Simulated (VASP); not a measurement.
# A VASP study of AgTe4Au (PBEsol): structure first, properties next

Wanted: the relaxed cell of AgTe4Au and its properties. The steps: full relaxation (PBEsol), second relaxation, single point with fields (PBEsol), band structure (PBEsol), total and projected DOS (PBEsol), zone-centre phonons (PBEsol), volume scan with PBEsol and fit for PBEsol. The start is a cell from a database of measured crystal structures.

Main program and level: VASP 6.6.1; PBEsol; plane waves and PAW (Ag, Te, Au).

This is a report of a sequence of runs, with most program output left out.

### Step 1. Starting point

Before any relaxation, the start is as follows. The structure is monoclinic, space group P2/c (No. 13). The conventional cell has a = 8.864 Å, b = 4.478 Å, c = 10.178 Å, α = 90.00°, β = 124.44°, γ = 90.00°. Nearest to Ag lie 6 Te at 2.74 to 3.23 Å. Nearest to Te lie 1 Au at 2.68 Å and 1 Te at 2.82 Å and 2 Ag at 2.93 to 3.23 Å. Te has 2 Au at 2.69 to 3.33 Å and 1 Ag at 2.74 Å and 1 Te at 2.82 Å nearest. Nearest to Au lie 6 Te at 2.68 to 3.33 Å. Farther neighbours and most contacts between anions are not listed.

### Step 2. Full relaxation (PBEsol)

Properties are meant for the cell that this level of theory prefers, so cell and atoms are relaxed first (ISIF = 3) until forces and stress are small; EDIFFG sets the threshold. PBEsol restores the gradient expansion of exchange and is tuned for the cells of solids.

INCAR reads:

```
SYSTEM = AgTe4Au
PREC = Accurate
ENCUT = 400
EDIFF = 1E-06
NELM = 100
ISMEAR = 0
SIGMA = 0.05
LREAL = .FALSE.
ALGO = Normal
GGA = PS
NBANDS = 58
LASPH = .TRUE.
LORBIT = 11
LWAVE = .FALSE.
LCHARG = .FALSE.
KPAR = 4
NCORE = 2
IBRION = 2
NSW = 60
ISIF = 3
EDIFFG = -0.01
```

POSCAR reads:

```
AgTe4Au
1.0
    8.8636065862      0.0000000000      0.0000000000
    0.0000000000      4.4780000000      0.0000000000
   -5.7566107065      0.0000000000      8.3933948200
Ag Te Au
2 8 2
Direct
    0.5000000000      0.5182000000      0.2500000000
    0.5000000000      0.4818000000      0.7500000000
    0.7014000000      0.0278000000      0.7011000000
    0.2986000000      0.0278000000      0.7989000000
    0.2986000000      0.9722000000      0.2989000000
    0.7014000000      0.9722000000      0.2011000000
    0.1911000000      0.4045000000      0.9545000000
    0.8089000000      0.4045000000      0.5455000000
    0.8089000000      0.5955000000      0.0455000000
    0.1911000000      0.5955000000      0.4545000000
    0.0000000000      0.0000000000      0.0000000000
    0.0000000000      0.0000000000      0.5000000000
```

KPOINTS reads:

```
Automatic mesh
0
Gamma
3 5 3
0 0 0
```

PAW data sets: Ag, Te and Au (PBE family, release 64).

Command:

```console
$ mpirun -np 8 vasp_std
```

Elapsed: 9.4 min, on 8 MPI ranks of Intel Xeon 6975P-C (Granite Rapids), shared host; peak memory 2.6 GiB.

The k-mesh is coarse for a metal. The PAW data sets were made with PBE, which is usual practice but a small mismatch for other functionals. The run keeps the 4 symmetry operations of its start, so it cannot find a distortion of lower symmetry.

Step by step (22 of 28):

```
step  energy less that of the first step (eV)  largest force (eV/Å)  pressure (GPa)  volume (Å³)
   1                                   0.0000                0.2510           -0.53       333.14
   2                                  -0.0258                0.2181            0.18       328.76
   4                                  -0.0459                0.2085            0.37       326.24
   5                                  -0.0696                0.1794           -0.11       325.30
   6                                  -0.0701                0.1801           -0.17       325.17
   7                                  -0.0765                0.1529           -0.08       324.14
   9                                  -0.0890                0.0800            0.35       319.67
  10                                  -0.0940                0.0650            0.10       320.17
  11                                  -0.0953                0.0719           -0.18       320.74
  13                                  -0.0969                0.0520           -0.03       320.07
  14                                  -0.0974                0.0358            0.13       319.28
  15                                  -0.0974                0.0388            0.08       319.51
  16                                  -0.0988                0.0321            0.02       319.53
  18                                  -0.0992                0.0248           -0.03       319.55
  19                                  -0.0994                0.0226            0.00       319.34
  20                                  -0.0997                0.0211            0.09       318.76
  22                                  -0.1000                0.0153            0.05       318.87
  23                                  -0.1001                0.0206           -0.04       319.04
  24                                  -0.1001                0.0174           -0.01       318.99
  25                                  -0.1002                0.0156           -0.01       318.96
  27                                  -0.1004                0.0113            0.00       318.90
  28                                  -0.1005                0.0072           -0.02       318.98
```

```
     cell as run  before   after  change
           a (Å)   8.864   8.846  -0.2 %
           b (Å)   4.478   4.309  -3.8 %
           c (Å)  10.178  10.177  -0.0 %
           β (°)  124.44  124.69  +0.2 %
volume (Å³/atom)   27.76   26.58  -4.3 %
```

The atoms that moved most (Å, as changes of fractional coordinates times the final cell):

```
atom      dx      dy      dz  length
 Te9   0.005  -0.117   0.043   0.125
Te10  -0.005  -0.117  -0.043   0.125
 Te8   0.005   0.117   0.043   0.125
 Te7  -0.005   0.117  -0.043   0.125
 Te3  -0.063  -0.043   0.003   0.076
 Te6  -0.063   0.043   0.003   0.076
 Te4   0.063  -0.043  -0.003   0.076
 Te5   0.063   0.043  -0.003   0.076
```

The relaxed structure:

```xyz
12
Lattice="8.8457 0.0000 -0.0251 0.0000 4.3095 0.0000 -5.7687 0.0000 8.3840" Properties=species:S:1:pos:R:3 pbc="T T T"
Ag    2.9807    2.1865    2.0835
Ag    0.0963    2.1229    6.2755
Te    2.0972    0.0769    5.8632
Te   -1.9046    0.0769    6.6878
Te    0.9798    4.2326    2.4958
Te    4.9816    4.2326    1.6712
Te   -3.8209    1.8603    7.9550
Te    4.0136    1.8603    4.5959
Te    6.8979    2.4492    0.4039
Te   -0.9366    2.4492    3.7630
Au    0.0000    0.0000    0.0000
Au   -2.8844    0.0000    4.1920
```

This step gave:

| Property | Result |
| --- | --- |
| electrons | 92 |
| bands | 58 |
| irreducible k-points | 15 |
| symmetry operations | 4 |
| free energy (TOTEN) | -43.53 eV |
| energy at zero smearing | -43.53 eV |
| Fermi energy | 7.135 eV |
| pressure | -0.02457 GPa |
| metallic | yes |
| SCF cycles over all ionic steps | 193 |

It ends with a largest force of 0.007 eV/Å and a pressure of -0.02 GPa. The volume lies -4.3 % from that of the database's start, which holds the thermal and zero-point expansion of its experiment.

### Step 3. Second relaxation

The basis stayed that of the start cell while the cell moved. A rerun from the cell reached resets it; the error of the finite cutoff stays.

INCAR is that of step 2.

POSCAR reads:

```
AgTe4Au
1.0
    8.8457032444      0.0000000000     -0.0250736940
    0.0000000000      4.3094571999      0.0000000000
   -5.7687291399      0.0000000000      8.3839937594
Ag Te Au
2 8 2
Direct
    0.5000000000      0.5073822966      0.2500000000
    0.5000000000      0.4926177034      0.7500000000
    0.6945067261      0.0178348542      0.7014045548
    0.3054932739      0.0178348542      0.7985954452
    0.3054932739      0.9821651458      0.2985954452
    0.6945067261      0.9821651458      0.2014045548
    0.1871921070      0.4316771705      0.9493932399
    0.8128078930      0.4316771705      0.5506067601
    0.8128078930      0.5683228295      0.0506067601
    0.1871921070      0.5683228295      0.4493932399
    0.0000000000      0.0000000000      0.0000000000
    0.0000000000      0.0000000000      0.5000000000
```

KPOINTS is that of step 2.

Command:

```console
$ mpirun -np 8 vasp_std
```

It took 49 s on 8 MPI ranks; peak memory 2.4 GiB.

Little changed from the start: no atom moved by 0.005 Å and no cell edge by 0.1 %.

Numbers from this step:

```
energy at zero smearing         : -43.52 eV
Fermi energy                    : 7.149 eV
pressure                        : 0.02880 GPa
SCF cycles over all ionic steps : 19
```

It ends with a largest force of 0.006 eV/Å and a pressure of 0.03 GPa. The volume moved by only 0.11 %, so the volume is settled.

### Step 4. Single point with fields (PBEsol)

A single point on the relaxed cell gives a clean self-consistent state, with density, ELF and potential written out.

INCAR, as its differences from that of step 3:

```diff
@@ -14,8 +14,6 @@
 LWAVE = .FALSE.
-LCHARG = .FALSE.
-KPAR = 4
+LCHARG = .TRUE.
 NCORE = 2
-IBRION = 2
-NSW = 60
-ISIF = 3
-EDIFFG = -0.01
+ISIF = 2
+LELF = .TRUE.
+LVHAR = .TRUE.
```

POSCAR reads:

```
AgTe4Au
1.0
    8.8421000071      0.0000000000     -0.0241314912
    0.0000000000      4.3069761127      0.0000000000
   -5.7654908341      0.0000000000      8.3823641036
Ag Te Au
2 8 2
Direct
    0.5000000000      0.5073661296      0.2500000000
    0.5000000000      0.4926338704      0.7500000000
    0.6944974709      0.0178949100      0.7014210074
    0.3055025291      0.0178949100      0.7985789926
    0.3055025291      0.9821050900      0.2985789926
    0.6944974709      0.9821050900      0.2014210074
    0.1871792415      0.4316535212      0.9494098943
    0.8128207585      0.4316535212      0.5505901057
    0.8128207585      0.5683464788      0.0505901057
    0.1871792415      0.5683464788      0.4494098943
    0.0000000000      0.0000000000      0.0000000000
    0.0000000000      0.0000000000      0.5000000000
```

KPOINTS is that of step 3.

Command:

```console
$ mpirun -np 8 vasp_std
```

It took 35 s on 8 MPI ranks; peak memory 1.4 GiB; 3.6 min of CPU time.

Numbers from this step:

```
SCF cycles : 13
bands      : 60
pressure   : 0.03395 GPa
```

Valence electrons inside each PAW sphere by angular momentum. Sphere charges, by row:

```
atom  s (e)  p (e)  d (e)  tot (e)
 Ag1  0.405  0.324  9.147    9.877
 Ag2  0.405  0.324  9.147    9.877
 Te3  1.412  1.846  0.051    3.309
 Te4  1.412  1.846  0.051    3.309
 Te5  1.412  1.846  0.051    3.309
 Te6  1.412  1.846  0.051    3.309
 Te7  1.417  1.832  0.054    3.303
 Te8  1.417  1.832  0.054    3.303
 Te9  1.417  1.832  0.054    3.303
Te10  1.417  1.832  0.054    3.303
Au11  0.628  0.414  8.666    9.708
Au12  0.628  0.414  8.666    9.708
```

Electrostatic potential energy in the ac plane at fractional y = 0.000, with atoms of Te and Au within 0.2 Å of it. With pseudopotentials it is smooth inside the atoms' cores, unlike the true potential.

Ten even steps from '_' (-91 eV) to '@' (4 eV), each cell a mean:
```
::==##@@@@@@@@@@@@@@@@@@@@@@@@@@@@@@@@@@@@@@**--::
**%%@@@@@@@@@@@@%%%%%%@@@@@@@@@@@@@@@@@@@@%%**====
@@@@@@@@@@@@%%##==--++%%@@@@@@@@@@@@@@@@@@@@%%##%%
@@@@@@@@@@%%++..____==%%@@@@@@@@@@@@@@%%%%@@@@@@@@
@@@@@@@@@@++..____..**@@@@@@@@@@@@##**++##%%@@@@@@
@@@@@@@@%%--____..++%%@@@@@@@@%%**::....++%%@@@@@@
@@@@@@@@##==::--**%%@@@@@@@@@@++..____..**@@@@@@@@
@@@@@@@@%%####%%@@@@@@@@@@@@##::______==%%@@@@@@@@
@@@@%%@@@@@@@@@@@@@@@@@@@@@@**::..::++%%@@@@@@@@@@
##****##@@@@@@@@@@@@@@@@@@@@%%****%%@@@@@@@@@@@@%%
----==##@@@@@@@@@@@@@@@@@@@@@@@@@@@@@@@@@@@@@@%%++
::::++%%@@@@@@@@@@@@@@@@@@@@@@@@@@@@@@@@@@@@%%++::
::==##@@@@@@@@@@@@@@@@@@@@@@@@@@@@@@@@@@@@@@**--::
**%%@@@@@@@@@@@@%%%%%%@@@@@@@@@@@@@@@@@@@@%%**====
@@@@@@@@@@@@@@##==--++%%@@@@@@@@@@@@@@@@@@@@%%##%%
@@@@@@@@@@%%++..____==%%@@@@@@@@@@@@@@@@@@@@@@@@@@
@@@@@@@@@@++..____..**@@@@@@@@@@@@##**++##%%@@@@@@
@@@@@@@@%%--____..++%%@@@@@@@@%%**::__..++%%@@@@@@
@@@@@@@@##==::--**%%@@@@@@@@@@++..____..**@@@@@@@@
@@@@@@@@%%####%%@@@@@@@@@@@@##::____..==%%@@@@@@@@
@@@@%%@@@@@@@@@@@@@@@@@@@@@@**::..::++%%@@@@@@@@@@
##****##@@@@@@@@@@@@@@@@@@@@%%****##@@@@@@@@@@@@%%
----==##@@@@@@@@@@@@@@@@@@@@@@@@@@@@@@@@@@@@@@%%++
::::++%%@@@@@@@@@@@@@@@@@@@@@@@@@@@@@@@@@@@@%%++::
```
Columns run along a (8.8 Å; values clipped at the 3rd and 97th percentile), rows up along c (10.2 Å). Atoms in or near the plane, at fractional coordinates: Te at (0.69, 0.70), Te at (0.31, 0.80), Te at (0.31, 0.30), Te at (0.69, 0.20), Au at (0.00, 0.00), Au at (0.00, 0.50).

ELF in the ac plane at fractional y = 0.000, with atoms of Te and Au within 0.2 Å of it. It is the smooth field of the valence electrons, not physical close to the nuclei.

Ten even steps from '0' (0.01) to '9' (0.88), each cell a mean:
```
0233211235553210000123300
3332113689986300000123311
3211247999997300012344333
2101489889996200245776432
0013798779984113678898631
0026898789841147988898520
0147998887411489877897300
1246888753103799878984100
3334554310015899999852112
3233331000015899987421123
0013321000013678753112332
1023211001112233211123320
0233211235553210000123300
3332113689986300000123311
3211147999997300012344333
2101489889996200245776432
0013798779984113688998631
0026898789841148988898520
0147998887411489877897300
1246888753113799878984100
3334554310015899999852112
3233331000015899987421123
0013321000013678753112332
1023211001112233211122320
```
Columns run along a (8.8 Å), rows up along c (10.2 Å). Atoms in or near the plane, at fractional coordinates: Te at (0.69, 0.70), Te at (0.31, 0.80), Te at (0.31, 0.30), Te at (0.69, 0.20), Au at (0.00, 0.00), Au at (0.00, 0.50).

Valence density in the ac plane at fractional y = 0.000, with atoms of Te and Au within 0.2 Å of it. It is the smooth field of the valence electrons, not physical close to the nuclei.

Ten steps, logarithmic in the rise over the least value, from '_' (-0.2 e/Å³) to '@' (4.4 e/Å³), each cell a mean:
```
@@%%**++==================================++##%%@@
##**++========++++++++++========--======++**##%%%%
++==========++++++****++++==============++********
==========++++++==++**++============++++++++++++==
========++++++__..++++++========++++++****++++====
--======++++==--++++++========++++++++++**++======
======++++**++++++++========++++++..::++++++====--
====++++****++++==========++++++--..==++++========
++++****++++==============++****++++++++==========
######**++========--======++++**++++++==========**
@@@@%%**++==================++++++==========++**%%
@@@@%%**==================================++**%%@@
@@%%**++==================================++##%%@@
##**++==========++++++++========--======++**##%%%%
++==========++++++****++++==============++********
==========++++++==++**++============++++++++++++==
========++++++____++**++========++++++****++++====
--======++++==--++++++========++++++++++**++======
======++++**++++++++========++++++..::++++++====--
====++++****++++==========++++++==::==++++========
++++****++++++============++****++++++++==========
######**++========--======++++**++++++==========++
@@@@%%##++==================++++++==========++**%%
@@@@%%**==================================++**%%@@
```
Columns run along a (8.8 Å), rows up along c (10.2 Å). Atoms in or near the plane, at fractional coordinates: Te at (0.69, 0.70), Te at (0.31, 0.80), Te at (0.31, 0.30), Te at (0.69, 0.20), Au at (0.00, 0.00), Au at (0.00, 0.50).

In this run the pressure is 0.03 GPa, small enough to go on.

### Step 5. Band structure (PBEsol)

The mesh alone shows little of the dispersion and can miss band extrema, so KPOINTS_OPT adds a path through the symmetry points after the self-consistent cycle.

INCAR reads:

```
SYSTEM = AgTe4Au
PREC = Accurate
ENCUT = 400
EDIFF = 1E-06
NELM = 100
ISMEAR = 0
SIGMA = 0.05
LREAL = .FALSE.
ALGO = Normal
GGA = PS
NBANDS = 74
LASPH = .TRUE.
LORBIT = 11
LWAVE = .FALSE.
LCHARG = .FALSE.
KPAR = 4
NCORE = 2
```

POSCAR is that of step 4.

KPOINTS is that of step 4.

KPOINTS_OPT reads:

```
Line mode
12
Line-mode
Reciprocal
  0.00000000   0.00000000   0.00000000 GAMMA
  0.00000000   0.00000000  -0.50000000 Y

  0.00000000   0.00000000  -0.50000000 Y
 -0.37374011   0.00000000  -0.25533764 H

 -0.37374011   0.00000000  -0.25533764 H
 -0.50000000   0.00000000   0.00000000 C

 -0.50000000   0.00000000   0.00000000 C
 -0.50000000  -0.50000000   0.00000000 E

 -0.50000000  -0.50000000   0.00000000 E
 -0.62625989  -0.50000000   0.25533764 M1

 -0.62625989  -0.50000000   0.25533764 M1
 -0.50000000  -0.50000000   0.50000000 A

 -0.50000000  -0.50000000   0.50000000 A
 -0.50000000   0.00000000   0.50000000 X

 -0.50000000   0.00000000   0.50000000 X
 -0.62625989   0.00000000   0.25533764 H1

 -0.37374011  -0.50000000  -0.25533764 M
  0.00000000  -0.50000000  -0.50000000 D

  0.00000000  -0.50000000  -0.50000000 D
  0.00000000  -0.50000000   0.00000000 Z

  0.00000000   0.00000000  -0.50000000 Y
  0.00000000  -0.50000000  -0.50000000 D
```

Command:

```console
$ mpirun -np 8 vasp_std
```

Wall time 3.7 min (8 MPI ranks); peak memory 3.1 GiB; 24 min of CPU time.

Spin-orbit coupling is off here; with elements this heavy it splits and shifts levels by tenths of an eV or more.

This step gave:

```yaml
bands: 74
pressure: 0.03833 GPa
```

The electronic bands at the labelled points (eV, zero at the Fermi level; # counts the bands kept):

```
          point    #35    #36    #37    #38    #39    #40   #41   #42
              Γ  -0.84  -0.68  -0.55  -0.54   0.18   0.24  0.42  0.86
0.45 of the way  -0.77  -0.69  -0.53  -0.35   0.38   0.60  0.92  1.05
              Y  -0.54  -0.54  -0.06  -0.06   0.63   0.63  1.24  1.24
0.45 of the way  -0.71  -0.51  -0.21  -0.13   0.59   0.87  1.17  1.23
              H  -1.04  -0.83  -0.56  -0.20   0.68   0.90  1.14  1.22
0.55 of the way  -1.15  -0.93  -0.82  -0.26   0.92   0.98  1.23  1.34
              C  -1.16  -0.95  -0.95  -0.29   0.99   1.00  1.27  1.46
0.45 of the way  -0.84  -0.50  -0.22   0.29   0.79   0.79  0.94  1.07
              E  -2.19  -2.16  -1.60  -1.09   1.45   1.48  1.66  1.90
0.45 of the way  -2.30  -2.23  -1.31  -0.88   1.30   1.41  1.54  1.69
             M1  -2.21  -1.88  -0.71  -0.37   0.83   1.08  1.26  1.45
0.45 of the way  -1.59  -1.51  -0.44  -0.34   0.50   0.61  0.98  1.17
              A  -1.10  -1.10  -0.39  -0.39   0.09   0.09  0.75  0.75
0.55 of the way  -0.82  -0.82  -0.66  -0.66   0.10   0.10  0.86  0.86
              X  -1.25  -1.25  -0.47  -0.47   0.65   0.65  1.05  1.05
0.45 of the way  -1.26  -0.54  -0.52  -0.34   0.41   0.49  1.01  1.20
             H1  -1.04  -0.83  -0.56  -0.20   0.68   0.90  1.14  1.22
      jump to M  -2.21  -1.88  -0.71  -0.37   0.83   1.08  1.26  1.45
0.45 of the way  -1.62  -1.15  -0.25  -0.12   0.58   0.62  0.91  1.05
              D  -0.88  -0.88  -0.30  -0.30   0.03   0.03  1.35  1.35
0.45 of the way  -1.18  -0.68  -0.55  -0.13   0.02   0.13  0.58  0.62
              Z  -1.03  -0.82  -0.69  -0.62  -0.35  -0.02  0.03  0.40
      jump to Y  -0.54  -0.54  -0.06  -0.06   0.63   0.63  1.24  1.24
0.45 of the way  -1.50  -1.50  -0.68  -0.68   1.14   1.14  1.59  1.59
              D  -0.88  -0.88  -0.30  -0.30   0.03   0.03  1.35  1.35
```

Of the projections kept (Ag, Te, Au), the largest for each band there; the rest of the weight can lie on other orbitals:

```
point      #35      #36      #37      #38      #39      #40      #41      #42
    Γ  Te 0.63  Te 0.73  Te 0.73  Te 0.78  Te 0.68  Te 0.64  Te 0.68  Te 0.89
    Y  Te 0.76  Te 0.76  Te 0.74  Te 0.74  Te 0.67  Te 0.67  Te 0.87  Te 0.87
    H  Te 0.86  Te 0.68  Te 0.72  Te 0.69  Te 0.69  Te 0.69  Te 0.82  Te 0.78
    C  Te 0.89  Te 0.75  Te 0.68  Te 0.59  Te 0.69  Te 0.67  Te 0.88  Te 0.82
    E  Te 0.76  Te 0.83  Te 0.48  Te 0.54  Te 0.74  Te 0.87  Te 0.71  Te 0.85
   M1  Te 0.73  Te 0.63  Te 0.66  Te 0.68  Te 0.82  Te 0.78  Te 0.74  Te 0.76
```

There is no gap at this level.

(Part 1 of 2 ends here.)

[Lines on the potential files, build, host, timing and source positions are cut from VASP's logs without a mark.]

[Logs are printed without paths, hosts, clocks, repeated set-up lines and the standing remarks that a program may print on its own settings, such as how far it seeks lower states.]

[Hosts, paths, dates, database ids (printed as entryN), source tags and the programs' standing remarks are cut or masked in the printed files.]

[A measured line is paired with the nearest computed mode of its activity, which favours agreement.]

[In band tables of VASP the shares of atoms and orbitals are scaled to a sum of 1 inside the atoms' spheres.]
